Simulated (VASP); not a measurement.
Method: PBE GGA with D4 dispersion, VASP's PBE PAW potentials (set 64) (plane waves; VASP 6.6.1).

VASP input:

### KPOINTS
```
kpoints
0
Gamma
  7 7 7
```

INCAR:
```
SYSTEM  =  Mg2Si
PREC  =  Accurate; ENCUT  =  520; LREAL  =  .False.
LASPH  =  .True.
EDIFF  =  1E-7; NELM  =  100; ALGO  =  Normal
ISMEAR  =  -5
GGA  =  PE; IVDW  =  13
ISIF  =  2
LWAVE  =  .False.; LCHARG  =  .True.; LORBIT  =  11
NEDOS  =  601
LEFG  =  .True.
```

POSCAR:
```
Mg2Si
1
    0.0000000000     3.1456761991     3.1456761991
    3.1456761991     0.0000000000     3.1456761991
    3.1456761991     3.1456761991     0.0000000000
Mg Si
2 1
Direct
  0.2500000000   0.2500000000   0.2500000000
  0.7500000000   0.7500000000   0.7500000000
  0.0000000000   0.0000000000   0.0000000000
```

POTCAR, in this order: Mg Si (PBE.64 set). Program: vasp_std.

The run wrote:

File OUTCAR:
```
 ion  position               nearest neighbor table
   1  0.250  0.250  0.250-   3 2.72   3 2.72   3 2.72   3 2.72   2 3.15   2 3.15   2 3.15   2 3.15
                             2 3.15   2 3.15
   2  0.750  0.750  0.750-   3 2.72   3 2.72   3 2.72   3 2.72   1 3.15   1 3.15   1 3.15   1 3.15
                             1 3.15   1 3.15
   3  0.000  0.000  0.000-   2 2.72   2 2.72   2 2.72   1 2.72   2 2.72   1 2.72   1 2.72   1 2.72
  LATTYP: Found a face centered cubic cell.
 ALAT       =     6.2913523982
 Subroutine PRICEL returns:
 Original cell was already a primitive cell.
 Subroutine GETGRP returns: Found 48 space group operations
The static configuration has the point symmetry O_h .
The dynamic configuration has the point symmetry O_h .
 Subroutine INISYM returns: Found 48 space group operations
 Subroutine IBZKPT returns following result:
 Found     20 irreducible k-points:

 Following reciprocal coordinates:
            Coordinates               Weight
  0.000000  0.000000  0.000000      1.000000
  0.142857  0.000000  0.000000      8.000000
  0.285714  0.000000  0.000000      8.000000
  0.428571  0.000000  0.000000      8.000000
  0.142857  0.142857  0.000000      6.000000
  0.285714  0.142857  0.000000     24.000000
...
```

**OSZICAR**
```
       N       E                     dE             d eps       ncg     rms          rms(c)
DAV:   1     0.604606542738E+01    0.60461E+01   -0.28507E+03   320   0.729E+02
DAV:   2    -0.917833518046E+01   -0.15224E+02   -0.15035E+02   488   0.668E+01
DAV:   3    -0.945564203161E+01   -0.27731E+00   -0.27731E+00   400   0.109E+01
DAV:   4    -0.945668806656E+01   -0.10460E-02   -0.10460E-02   536   0.793E-01
DAV:   5    -0.945668992316E+01   -0.18566E-05   -0.18566E-05   424   0.258E-02    0.356E+00
DAV:   6    -0.896752115857E+01    0.48917E+00   -0.12041E+00   344   0.462E+00    0.203E+00
DAV:   7    -0.889716900709E+01    0.70352E-01   -0.40268E-01   416   0.286E+00    0.936E-01
DAV:   8    -0.889707305999E+01    0.95947E-04   -0.10349E-02   344   0.766E-01    0.231E-01
DAV:   9    -0.889707339478E+01   -0.33479E-06   -0.10957E-04   512   0.821E-02    0.157E-01
DAV:  10    -0.889715077242E+01   -0.77378E-04   -0.16147E-04   328   0.769E-02    0.604E-02
DAV:  11    -0.889714649179E+01    0.42806E-05   -0.60082E-06   416   0.132E-02    0.331E-02
DAV:  12    -0.889714502818E+01    0.14636E-05   -0.10979E-05   336   0.156E-02    0.456E-03
DAV:  13    -0.889714511835E+01   -0.90169E-07   -0.43041E-07   408   0.397E-03
   1 F= -.95518867E+01 E0= -.95518867E+01  d E =0.000000E+00
```

OUTCAR:
```
------------------------ aborting loop because EDIFF is reached ----------------------------------------
  Edisp (eV):   -0.65474
  FORCE on cell =-STRESS in cart. coord.  units (eV):
  Direction    XX          YY          ZZ          XY          YZ          ZX
  --------------------------------------------------------------------------------------
  Total       0.04508     0.04508     0.04508    -0.00000    -0.00000     0.00000
  in kB       1.16020     1.16020     1.16020    -0.00000    -0.00000     0.00000
  external pressure =        1.16 kB  Pullay stress =        0.00 kB
  volume of cell :       62.25
      direct lattice vectors                 reciprocal lattice vectors
     0.000000000  3.145676199  3.145676199    -0.158948337  0.158948337  0.158948337
     3.145676199  0.000000000  3.145676199     0.158948337 -0.158948337  0.158948337
     3.145676199  3.145676199  0.000000000     0.158948337  0.158948337 -0.158948337
  FREE ENERGIE OF THE ION-ELECTRON SYSTEM (eV)
  ---------------------------------------------------
  free  energy   TOTEN  =        -9.5518866977 eV

  energy  without entropy=       -9.5518866977  energy(sigma->0) =       -9.55188670

 total charge

# of ion       s       p       d       tot
------------------------------------------
    1        0.183   0.147   0.025   0.355
    2        0.183   0.147   0.025   0.355
    3        0.753   0.968   0.000   1.722
--------------------------------------------------
tot          1.119   1.262   0.051   2.431

 Electric field gradients after diagonalization (V/A^2)
 (convention: |V_zz| > |V_xx| > |V_yy|)
----------------------------------------------------------------------
 ion       V_xx      V_yy      V_zz     asymmetry (V_yy - V_xx)/ V_zz
----------------------------------------------------------------------
   1       0.000     0.000    -0.000       0.000
   2       0.000     0.000    -0.000       0.000
   3      -0.000    -0.000     0.000       0.000
```
(Selected blocks of OUTCAR.)

The compound is Mg2Si in the antifluorite structure. It was relaxed first.
